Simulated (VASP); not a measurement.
Computed with optB88-vdW, VASP's PBE PAW potentials (set 64) (plane waves; VASP 6.6.1).

A VASP calculation is set up with these files.

### POSCAR
```
GaSb
1
    0.0000000000     3.0390709091     3.0390709091
    3.0390709091     0.0000000000     3.0390709091
    3.0390709091     3.0390709091     0.0000000000
Ga Sb
1 1
Direct
  0.0000000000   0.0000000000   0.0000000000
  0.2500000000   0.2500000000   0.2500000000
```

### KPOINTS
```
Automatic mesh
0
Gamma
10 10 10
0 0 0
```

**INCAR**
```
! general
SYSTEM  =GaSb
PREC    =Accurate
ENCUT   =520
LREAL   =F
LASPH   =T

! electronic loop
EDIFF   =1E-7
NELM    =100
ALGO    =Normal
LMAXMIX =4

! smearing
ISMEAR  =1
SIGMA   =0.1

! functional
GGA     =BO
LUSE_VDW=T
AGGAC   =0.0
PARAM1  =0.1833333333
PARAM2  =0.22

! ions
ISIF    =2

! output
LWAVE   =F
LCHARG  =F
```

POTCAR, in this order: Ga_d Sb (PBE.64 set). Program: vasp_std.

Output of the run:

### OUTCAR
```
 ion  position               nearest neighbor table
   1  0.000  0.000  0.000-   2 2.63   2 2.63   2 2.63   2 2.63
   2  0.250  0.250  0.250-   1 2.63   1 2.63   1 2.63   1 2.63
  LATTYP: Found a face centered cubic cell.
 ALAT       =     6.0781418182
 Subroutine PRICEL returns:
 Original cell was already a primitive cell.
 Subroutine GETGRP returns: Found 24 space group operations
The static configuration has the point symmetry T_d .
The dynamic configuration has the point symmetry T_d .
 Subroutine INISYM returns: Found 24 space group operations
 Subroutine IBZKPT returns following result:
 Found     47 irreducible k-points:

 Following reciprocal coordinates:
            Coordinates               Weight
  0.000000  0.000000  0.000000      1.000000
  0.100000  0.000000  0.000000      8.000000
  0.200000  0.000000  0.000000      8.000000
  0.300000  0.000000  0.000000      8.000000
  0.400000  0.000000  0.000000      8.000000
  0.500000  0.000000  0.000000      4.000000
  0.100000  0.100000  0.000000      6.000000
  0.200000  0.100000  0.000000     24.000000
  0.300000  0.100000  0.000000     24.000000
...
```

### OSZICAR
```
       N       E                     dE             d eps       ncg     rms          rms(c)
DAV:   1     0.839881420669E+02    0.83988E+02   -0.88922E+03  1238   0.172E+03
DAV:   2     0.358077532923E+01   -0.80407E+02   -0.78133E+02  1325   0.311E+02
DAV:   3    -0.183014228668E+01   -0.54109E+01   -0.53805E+01  1552   0.716E+01
DAV:   4    -0.192350507690E+01   -0.93363E-01   -0.93321E-01  1403   0.106E+01
DAV:   5    -0.192633615525E+01   -0.28311E-02   -0.28310E-02  1587   0.159E+00    0.296E+00
DAV:   6    -0.186893994713E+01    0.57396E-01   -0.64074E-02  1498   0.377E+00    0.177E+00
DAV:   7    -0.184716555513E+01    0.21774E-01   -0.66718E-02  1397   0.197E+00    0.293E-01
DAV:   8    -0.184755876177E+01   -0.39321E-03   -0.41723E-03  1454   0.869E-01    0.948E-02
DAV:   9    -0.184776951924E+01   -0.21076E-03   -0.53792E-04  1336   0.254E-01    0.293E-02
DAV:  10    -0.184777943877E+01   -0.99195E-05   -0.26727E-05  1458   0.427E-02    0.106E-02
DAV:  11    -0.184778986929E+01   -0.10431E-04   -0.10909E-05  1262   0.329E-02    0.550E-03
DAV:  12    -0.184779004364E+01   -0.17435E-06   -0.31675E-07  1511   0.601E-03    0.101E-03
DAV:  13    -0.184778998824E+01    0.55404E-07   -0.56265E-08   921   0.298E-03
   1 F= -.18477900E+01 E0= -.18477829E+01  d E =-.213251E-04
```

File OUTCAR:
```
------------------------ aborting loop because EDIFF is reached ----------------------------------------
  FORCE on cell =-STRESS in cart. coord.  units (eV):
  Direction    XX          YY          ZZ          XY          YZ          ZX
  --------------------------------------------------------------------------------------
  Total        1.1310276      1.1310276      1.1310276      0.0000000     -0.0000000     -0.0000000
  in kB       32.2798333     32.2798333     32.2798333      0.0000000     -0.0000000     -0.0000000
  external PRESSURE =      32.2798333 kB  Pullay stress =       0.0000000 kB
  volume of cell :       56.14
      direct lattice vectors                 reciprocal lattice vectors
     0.000000000  3.039070909  3.039070909    -0.164523966  0.164523966  0.164523966
     3.039070909  0.000000000  3.039070909     0.164523966 -0.164523966  0.164523966
     3.039070909  3.039070909  0.000000000     0.164523966  0.164523966 -0.164523966
  FREE ENERGIE OF THE ION-ELECTRON SYSTEM (eV)
  ---------------------------------------------------
  free  energy   TOTEN  =        -1.8477899882 eV

  energy  without entropy=       -1.8477686632  energy(sigma->0) =       -1.84778288
```
(Selected blocks of OUTCAR.)

OUTCAR:
```
 val. band max:        4.9662651392   @ k =   0.0000   0.0000   0.0000

 cond. band min:       5.3270849677   @ k =   0.5000   0.0000   0.0000


 Fermi energy:         4.9806373145

 k-point     1 :       0.0000    0.0000    0.0000
  band No.  band energies     occupation
      1     -10.2639      2.00000
      2     -10.2639      2.00000
      3     -10.2639      2.00000
      4     -10.2117      2.00000
      5     -10.2117      2.00000
      6      -6.6948      2.00000
      7       4.9501      1.49093
      8       4.9501      1.49093
      9       4.9501      1.49090
     10       4.9663      1.24049
     11       7.7134      0.00000
     12       7.7134      0.00000
     13       7.7134      0.00000

 k-point     2 :       0.1000    0.0000    0.0000
  band No.  band energies     occupation
      1     -10.2668      2.00000
      2     -10.2627      2.00000
      3     -10.2627      2.00000
      4     -10.2118      2.00000
      5     -10.2118      2.00000
      6      -6.5901      2.00000
      7       3.3317      2.00000
      8       4.7727      2.01227
      9       4.7727      2.01227
     10       5.9133     -0.00000
     11       7.9540      0.00000
     12       7.9540      0.00000
     13       8.1293      0.00000

 k-point     3 :       0.2000    0.0000    0.0000
  band No.  band energies     occupation
      1     -10.2741      2.00000
      2     -10.2596      2.00000
      3     -10.2596      2.00000
      4     -10.2121      2.00000
      5     -10.2121      2.00000
      6      -6.2851      2.00000
      7       1.6432      2.00000
      8       4.4096      2.00000
      9       4.4096      2.00000
     10       5.8700     -0.00000
     11       8.4148      0.00000
     12       8.4148      0.00000
     13       9.4170      0.00000

 k-point     4 :       0.3000    0.0000    0.0000
  band No.  band energies     occupation
      1     -10.2829      2.00000
      2     -10.2561      2.00000
      3     -10.2561      2.00000
...
```

Unless said otherwise, spin-orbit coupling is left out, though it shifts the bands of the heavy elements here.

The compound is GaSb in the zinc blende structure. This cell is one point of a volume scan, at 0.94 of the reference volume.

The band edges printed in OUTCAR don't give the gap here. With 18 electrons, bands 1 to 9 are the valence bands, and their top is at 4.9501 eV at Γ. The "val. band max" of 4.9663 eV is band 10, the bottom of the conduction band, which the smearing of 0.1 eV partly fills. On this mesh the two nearly touch at Γ.
